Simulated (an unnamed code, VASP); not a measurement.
# Cross-check of P (blue phosphorene, 2 layers, AB stacking) between VASP and the unnamed code

Aim: how closely do two programs agree when they are given the same cell, functional and k mesh? The structure shown is the end of the unnamed-code relaxation below.

Main program and level: unnamed code; plane waves, with VASP 6.6.1 beside it; PBE with D3(BJ).

## Step 1: The structure

The cell holds 4 atoms: 4 P. Cell: a = 3.257 Å, b = 3.257 Å, c = 27.780 Å, α = 90.0°, β = 90.0°, γ = 120.0°. Vacuum lies along c.

## Step 2: unnamed code: relaxation, PBE with D3(BJ)

The unnamed code runs on its default PAW (the set named soft_2) files.

This run makes the geometry at which the two programs are then compared.

Contents of input.yaml:

```yaml
crystal:
  lattice:
    - [3.28, 0.0, 0.0]
    - [-1.64, 2.8405633244, 0.0]
    - [0.0, 0.0, 27.78]
  atoms:
    - { symbol: P, position: [0.6666666667, 0.3333333333, 0.3959683225] }
    - { symbol: P, position: [0.3333333333, 0.6666666667, 0.4406047516] }
    - { symbol: P, position: [0.0, 0.0, 0.5593952484] }
    - { symbol: P, position: [0.6666666667, 0.3333333333, 0.6040316775] }
kpoints:
  mp_grid: { grid: [12, 12, 1] }
hamiltonian:
  xc: pbe
  dispersion: d3bj
scf:
  occupations: { method: fermi_dirac, width: 0.05 }
  convergence: { dr2_threshold: 1.0e-08 }
efield:
  axis: 3
  dipole_correction: true
  ramp_position: 0.97
  ramp_width: 0.04
relax:
  f_tol: 0.01
  cell: { fix: [c, alpha, beta] }
output:
  write_potential: true
  write_density: true
  volumetric_format: npy
```

Started as:

```
$ dft run input.yaml --threads 4 --pin off --max-ram 8192MiB --backend cpu --events-out ev --progress --plain --runs-dir out
```

Numbers of over 12 decimals in the logs are rounded to 6 here.

The program printed:

```text
Warning: relax.cell: scf.convergence.dr2_threshold = 1e-8 eV is looser than the 4e-10 eV advised for a relaxation that steers and ends on the stress (1e-10 eV for each atom of the cell: 4). What an SCF threshold leaves in a stress goes as its square root, and in the free energy as the threshold itself, and one threshold admits the most on a small cell: [figures from the program's tests cut] Set scf.convergence.dr2_threshold to 4e-10 eV or tighter. The threshold is an SCF's pass mark: one that does not reach it within its budget of iterations ends unconverged, or closes short of it on a stop that the run arms, and scf.convergence.dr2_threshold's page says what that costs each kind of run
Engine: dft, x86_64-unknown-linux-gnu
Pseudopotentials: kind: paw
Pseudopotential: P, paw, valence charge 5, recommended cutoff 420 eV (normal), P.paw
Functional definition: PBE
  parameter kappa = 0.804
  parameter beta = 0.066725
  exchange = pbe_x(kappa = kappa, mu = beta*pi^2/3)
  correlation = pbe_c(beta = beta)
Crystal: 4 atoms, lattice volume = 258.828 Å³
Basis set: ecut = 420 eV, 5169 PW (Γ), exchange–correlation on 48×48×384 points (8 copies of the dense FFT grid, shifted against one another)
Bands: 14, of which v1, the nominal top of the filled ones, is band 10 counted from 1 (9 counted from 0)
Symmetry: 6 space group operations
k-points: 19 of 144 (time reversal used)
Non-local potential: P, projectors of the file, l = 0: 2, l = 1: 2, l = 2: 2
PAW form: soft (Blöchl's): semilocal exchange-correlation on the pseudo side does not see the compensation charge
PAW one-centre angular grid: P, 110 points (default); XC on 64 Gauss nodes
Initial density: superposition of atomic densities (neutral atoms: chi_scale 0, normalization atom), corrected by the library's trained network
Initial wavefunctions: pseudopotential atomic-orbital guess
Functional: x = pbe(κ = 0.804, μ = 0.219515), c = pbe(β = 0.066725)
SCF iter   1: F=—  HF=-3023.641641 eV  |F-HF|=—  |Δ(HF+E_count)|=         —  Δρ=1.29e-3  dr2=2.50e-2  ethr=1.77e-3  p=0.000 e·Å  D=3.46e-7 V/Å  ΔV_dip=-0.00 eV  dr2_dipole=2.57e-9  V_vac-E_F(+/−)=4.81/4.81 eV  ⟨swp⟩=9.8  Hψ=2370  notcnv=0
efield: sawtooth ramp at fractional position 0.9700 (set: `efield.ramp_position`, or a place that a band, a saddle search or an elastic batch's reference lends), width 0.0400; the density the first Hamiltonian is built on has a dipole p = 0.000 e·Å; the dipole correction subtracts the counter field D = 3.46e-7 V/Å, which shifts the + side's vacuum level by -0.00 eV against the − side's; the planar-averaged density in the ramp window peaks in size at 2.1e-6 e/Å³
preconditioner: auto → none  [insulator: Δε(μ)=1.126 eV  Ē_g=8.757 eV  σ=0.050 eV  W_gap=1.00  n_scr=14 (ndim 8)  ℏωp=10.3 eV  f_vac=0.640  D(μ)=0.00/eV (n_scr^D=0)  ε∞_Penn≈2.4]
SCF iter   2: F=—  HF=-3023.656838 eV  |F-HF|=—  |Δ(HF+E_count)|=   1.52e-2  Δρ=2.50e-3  dr2=1.34e-1  ethr=1.25e-4  p=0.000 e·Å  D=3.03e-5 V/Å  ΔV_dip=-0.00 eV  dr2_dipole=6.71e-8  V_vac-E_F(+/−)=5.17/5.17 eV  ⟨swp⟩=4.3  Hψ=782  notcnv=0
SCF iter   3: F=—  HF=-3023.639343 eV  |F-HF|=—  |Δ(HF+E_count)|=   1.75e-2  Δρ=5.44e-4  dr2=2.19e-3  ethr=1.25e-4  p=-0.000 e·Å  D=-1.75e-5 V/Å  ΔV_dip=0.00 eV  dr2_dipole=8.80e-9  V_vac-E_F(+/−)=4.96/4.96 eV  ⟨swp⟩=3.0  Hψ=500  notcnv=0
SCF iter   4: F=—  HF=-3023.639282 eV  |F-HF|=—  |Δ(HF+E_count)|=   6.05e-5  Δρ=1.47e-4  dr2=4.63e-5  ethr=1.09e-5  p=0.000 e·Å  D=4.51e-5 V/Å  ΔV_dip=-0.00 eV  dr2_dipole=8.87e-8  V_vac-E_F(+/−)=4.99/4.99 eV  ⟨swp⟩=2.4  Hψ=414  notcnv=0
SCF iter   5: F=—  HF=-3023.639311 eV  |F-HF|=—  |Δ(HF+E_count)|=   2.83e-5  Δρ=6.16e-5  dr2=8.00e-6  ethr=2.32e-7  p=-0.000 e·Å  D=-1.38e-4 V/Å  ΔV_dip=0.00 eV  dr2_dipole=9.48e-7  V_vac-E_F(+/−)=5.00/4.99 eV  ⟨swp⟩=2.1  Hψ=460  notcnv=0
SCF iter   6: F=—  HF=-3023.639337 eV  |F-HF|=—  |Δ(HF+E_count)|=   2.65e-5  Δρ=5.82e-5  dr2=8.77e-5  ethr=4.00e-8  p=0.001 e·Å  D=7.66e-4 V/Å  ΔV_dip=-0.02 eV  dr2_dipole=2.86e-5  V_vac-E_F(+/−)=4.98/5.01 eV  ⟨swp⟩=3.0  Hψ=524  notcnv=0  recentre
SCF iter   7: F=—  HF=-3023.639324 eV  |F-HF|=—  |Δ(HF+E_count)|=   1.30e-5  Δρ=1.01e-5  dr2=5.39e-7  ethr=4.00e-8  p=-0.000 e·Å  D=-3.53e-5 V/Å  ΔV_dip=0.00 eV  dr2_dipole=6.20e-8  V_vac-E_F(+/−)=5.00/4.99 eV  ⟨swp⟩=2.6  Hψ=410  notcnv=0
SCF iter   8: F=—  HF=-3023.639324 eV  |F-HF|=—  |Δ(HF+E_count)|=   1.25e-7  Δρ=4.46e-6  dr2=7.98e-8  ethr=2.70e-9  p=0.000 e·Å  D=2.43e-6 V/Å  ΔV_dip=-0.00 eV  dr2_dipole=6.62e-11  V_vac-E_F(+/−)=4.99/4.99 eV  ⟨swp⟩=2.5  Hψ=500  notcnv=0
[...]
SCF iter   6: F=—  HF=-3023.644274 eV  |F-HF|=—  |Δ(HF+E_count)|=   1.87e-7  Δρ=7.19e-6  dr2=1.34e-6  ethr=8.20e-10  p=-0.000 e·Å  D=-9.60e-5 V/Å  ΔV_dip=0.00 eV  dr2_dipole=4.35e-7  V_vac-E_F(+/−)=5.01/5.00 eV  ⟨swp⟩=3.3  Hψ=533  notcnv=0
SCF iter   7: F=-3023.644273 eV  HF=-3023.644273 eV  |F-HF|=2.62e-9  |Δ(HF+E_count)|=   2.07e-7  Δρ=8.21e-7  dr2=3.64e-9  ethr=5.00e-11  p=0.000 e·Å  D=2.76e-6 V/Å  ΔV_dip=-0.00 eV  dr2_dipole=3.40e-10  V_vac-E_F(+/−)=5.01/5.01 eV  ⟨swp⟩=9.8  Hψ=2221  notcnv=0
SCF 4 converged in 7 iterations: F = -3023.644273 eV  dr2 = 3.64e-9
relax step   4: F+E_penalty+E_count = -3023.64427343 eV  Δ(F+E_penalty+E_count) = -5.752e-5 eV  max|allowed force component| = 1.134e-3 eV/Å  Δτ_max = 0.0110 Å  P = -0.005 GPa  Ω = 255.265 Å³  energy of the carried Pulay correction = +1.377e-4 eV  fix = [c, alpha, beta]  reactions: c +0.001 GPa  (7 SCF iters, accepted)
Initial wavefunctions: pseudopotential atomic-orbital guess (no wavefunctions were taken with the density)
iter 1 solved again at ethr=1.25e-6 eV; its pass at ethr=3.10e-3 eV (dr2=2.51e-4 eV) is discarded
SCF iter   1: F=—  HF=-3023.644148 eV  |F-HF|=—  |Δ(HF+E_count)|=         —  Δρ=5.65e-6  dr2=1.04e-8  ethr=1.25e-6  p=0.000 e·Å  D=2.76e-6 V/Å  ΔV_dip=-0.00 eV  dr2_dipole=3.67e-10  V_vac-E_F(+/−)=5.01/5.01 eV  ⟨swp⟩=3.6  Hψ=3325  notcnv=0
efield: sawtooth ramp at fractional position 0.9700 (set: `efield.ramp_position`, or a place that a band, a saddle search or an elastic batch's reference lends), width 0.0400; the density the first Hamiltonian is built on has a dipole p = 0.000 e·Å; the dipole correction subtracts the counter field D = 2.76e-6 V/Å, which shifts the + side's vacuum level by -0.00 eV against the − side's; the planar-averaged density in the ramp window peaks in size at 5.7e-8 e/Å³
eigensolver tolerance schedule: the retry pair's looser diagonalisation over-reported the residual by 24016.25 of it (diagonalisation noise at an unbounded share of the residual, at the tolerance the schedule requests for it); recorded, not acted on — ethr = c·dr2/N_el stays at c = 1.0e-1
preconditioner: auto → none  [insulator: Δε(μ)=1.208 eV  Ē_g=8.813 eV  σ=0.050 eV  W_gap=1.00  n_scr=14 (ndim 8)  ℏωp=10.4 eV  f_vac=0.634  D(μ)=0.00/eV (n_scr^D=0)  ε∞_Penn≈2.4]
SCF iter   2: F=—  HF=-3023.644151 eV  |F-HF|=—  |Δ(HF+E_count)|=   3.15e-6  Δρ=2.95e-6  dr2=2.00e-8  ethr=5.22e-11  p=-0.000 e·Å  D=-8.64e-6 V/Å  ΔV_dip=0.00 eV  dr2_dipole=3.54e-9  V_vac-E_F(+/−)=5.01/5.01 eV  ⟨swp⟩=4.2  Hψ=806  notcnv=0
SCF iter   3: F=—  HF=-3023.644151 eV  |F-HF|=—  |Δ(HF+E_count)|=   1.05e-8  Δρ=2.26e-6  dr2=2.53e-8  ethr=5.22e-11  p=0.000 e·Å  D=1.10e-5 V/Å  ΔV_dip=-0.00 eV  dr2_dipole=5.67e-9  V_vac-E_F(+/−)=5.01/5.01 eV  ⟨swp⟩=2.2  Hψ=367  notcnv=0
SCF iter   4: F=-3023.644151 eV  HF=-3023.644151 eV  |F-HF|=4.55e-10  |Δ(HF+E_count)|=   6.77e-9  Δρ=5.24e-7  dr2=1.14e-9  ethr=5.00e-11  p=-0.000 e·Å  D=-1.10e-6 V/Å  ΔV_dip=0.00 eV  dr2_dipole=5.91e-11  V_vac-E_F(+/−)=5.01/5.01 eV  ⟨swp⟩=10.1  Hψ=2243  notcnv=0
SCF 5 converged in 4 iterations: F = -3023.644151 eV  dr2 = 1.14e-9
relax step   5: F+E_penalty+E_count = -3023.64415115 eV  Δ(F+E_penalty+E_count) = +1.223e-4 eV  max|allowed force component| = 1.177e-3 eV/Å  Δτ_max = 0.0000 Å  P = -0.006 GPa  Ω = 255.265 Å³  fix = [c, alpha, beta]  reactions: c +0.001 GPa  stress off target by 9.60e-3 GPa on what of the cell is left free  SCF on the basis re-selected at this cell (its energy is not comparable with the rows above)  (4 SCF iters)
basis re-selected at this cell: Δ(F+E_penalty+E_count) = +1.223e-4 eV, ΔP = -0.001 GPa vs the last step (what re-selecting the basis moved, of the pressure what is left beyond the Pulay correction that the steps carried, after the strain that the cell walked since its last selection, with what the two solves' SCF thresholds leave and, on support functions, any second-order correction that the steps lacked; it is no m [...]
WARN: The input density's exchange-correlation potential varies sharply where the density is thin. Do not read a vacuum level from v_tot or v_xc, or from such a field of the output density. On a cell that repeats whose density bears no net charge and no dipole along the vacuum's axis use v_es (v_loc + v_h of the components); under efield.dipole_correction with no amplitude use v_es + v_field, which holds any external [...]
SCF converged after 4 iterations
Free energy (F): -3023.644151 eV
Harris-Foulkes:  -3023.644151 eV  (|F-HF|=4.55e-10)
Internal energy: -3023.644150 eV  (E = F + TS)
E sigma→0 (E₀):  -3023.644150 eV
Entropy (-TS):   -0.000002 eV (-0.000 meV/atom)
Fermi energy:    -1.291810 eV
Dipole field:    D = 0.000008 V/Å  (p = 0.000011 e·Å, saw-weighted, corrected)
Work function:   Φ+ = 5.0055 eV   Φ− = 5.0057 eV
Levels:          The Fermi level and band energies are counted from a zero that moves with the ramp; work functions are not
--- Per-component energies (eV) ---
  E_band       = -154.202944
  E_kinetic    = 278.830478
  E_local      = -9193.259814  (includes V_loc(G=0)·N_el)
  E_nonlocal   = 136.135499
  E_hartree    = 4447.555516
  E_xc         = -244.345259
  E_vxc        = -240.838244  (∫ρ·V_xc dr)
  E_paw        = -2277.388276  (= ΣΔE_a)
  E_vpaw       = -30.180197  (= ΣTr[D̂ρ^β])
  E_aug_tail   = 0.000013  (compensation charges beyond the density's cutoff)
  E_efield     = 0.000000  (sawtooth field / dipole correction)
  E_vefield    = -0.000045  (∫n·V_field dr)
  E_ewald      = 3829.889480
  E_disp       = -1.061787  (pairwise vdW)
  E_smearing   = -0.000002  (= −TS)
  E_closure    = -0.000000  (closes the sum)
  Σ components = -3023.644151   (vs F -3023.644151, Δ=0.00e0)
--- Forces (eV/Å), atoms counted from 1 ---
  atom   1  P      0.00000000     0.00000000    -0.00117774
  atom   2  P     -0.00000000    -0.00000000     0.00109325
  atom   3  P      0.00000000     0.00000000    -0.00109292
  atom   4  P     -0.00000000    -0.00000000     0.00117527
  max |Σ_I F_I| component: 2.15e-6 eV/Å
--- Stress (GPa, compression-positive) ---
       -0.009601      -0.000000       0.000000
       -0.000000      -0.009601       0.000000
        0.000000       0.000000       0.000546
  P = ⅓ Tr σ = -0.0062 GPa (-0.062 kbar)
--- Band table (eV; the first three rows and the last of 19) ---
  k-point 0: bands = [... 6 lower, -2.5390, -2.5352, -2.5352, -2.0600, 1.4478, 1.4478, 1.4559, 1.5395]
  k-point 1: bands = [... 6 lower, -3.3910, -2.8043, -2.7810, -2.0081, 1.1428, 1.2376, 1.7690, 1.8721]
  k-point 2: bands = [... 6 lower, -3.3598, -3.3243, -3.2892, -1.9290, 0.4885, 0.5421, 2.3967, 2.5377]
  k-point 18: bands = [... 6 lower, -4.3214, -4.2919, -4.2919, -4.1272, -0.3429, -0.3429, 2.3635, 3.0536]
--- Relaxed structure (4 steps of the walk, 4 accepted, 1 SCFs on fresh bases) ---
  F+E_penalty+E_count = -3023.64415115 eV   max|allowed force component| = 1.177e-3 eV/Å   (the final SCF, on the basis selected at the relaxed cell)
  cell:  # Å, volume = 255.2647 Å³
    - [3.257346, 0, 0]
    - [-1.628673, 2.820945, 0]
    - [0, 0, 27.78]
  atoms:
    - { symbol: P, position: [0.666667, 0.333333, 0.395301] }
    - { symbol: P, position: [0.333333, 0.666667, 0.440040] }
    - { symbol: P, position: [-2.312964634743451e-17, -1.850371707600893e-17, 0.559960] }
    - { symbol: P, position: [0.666667, 0.333333, 0.604699] }
```

Wall time 5.9 s (4 threads of Intel Xeon Platinum 8488C (Sapphire Rapids), shared host); peak memory 0.58 GiB.

[end of part 1 of 2]

[Lines on the potential files, build, host, timing and source positions are cut from VASP's logs without a mark.]

[Logs are printed without paths, hosts, clocks, repeated set-up lines and the standing remarks that a program may print on its own settings, such as how far it seeks lower states.]

[Hosts, paths, dates, database ids (printed as entryN), source tags and the programs' standing remarks are cut or masked in the printed files.]

[VASP runs that did not converge can be left out without a line of their own.]
